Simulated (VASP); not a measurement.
A convergence study with VASP on SnO2 (space group no. 136 when undisturbed): a few settings are varied, all else stays as given below, so the limit is that of these other settings. One atom is moved off its site, so that forces are finite.

```xyz
6
Lattice="4.7258 0.0000 0.0000 0.0000 4.7258 0.0000 0.0000 0.0000 3.1804" Properties=species:S:1:pos:R:3 pbc="T T T"
Sn     0.0000     0.0000     0.0500
Sn     2.3629     2.3629     1.5902
O      1.4508     1.4508     0.0000
O      3.8137     0.9121     1.5902
O      0.9121     3.8137     1.5902
O      3.2750     3.2750     0.0000
```

Computed with PBE GGA, VASP's PBE PAW potentials (set 64) (plane waves; VASP 6.6.1). The last row used: 400 eV cut-off, 5×5×8 Γ-centred mesh, Fermi-Dirac smearing of 0.010 eV, potentials Sn_d O.

Unless said otherwise, spin-orbit coupling is left out, though it shifts the bands of the heavy elements here.

| setting | pressure (GPa) | irreducible k-points |
|---|---|---|
| NBANDS = 26 | 8.17 | 45 |
| NBANDS = 27 | 8.17 | 45 |
| NBANDS = 28 | 8.18 | 45 |
| NBANDS = 29 | 8.19 | 45 |
| NBANDS = 30 | 8.18 | 45 |
| NBANDS = 32 | 8.17 | 45 |
| NBANDS = 36 | 8.15 | 45 |
| NBANDS = 42 | 8.17 | 45 |
| NBANDS = 58 | 8.15 | 45 |

The pressure hardly depends on the number of bands: it stays between 8.15 and 8.19 GPa without a trend, and the small differences are numerical scatter.

VASP warned of too few bands at NBANDS = 26.

Left out are rungs that failed or repeat a setting and relaxations that didn't move; long series are thinned to 24 rows.

The structure is a typed SnO2 crystal (space group no. 136). The cell was not relaxed at this level, it is distorted from the ideal structure.
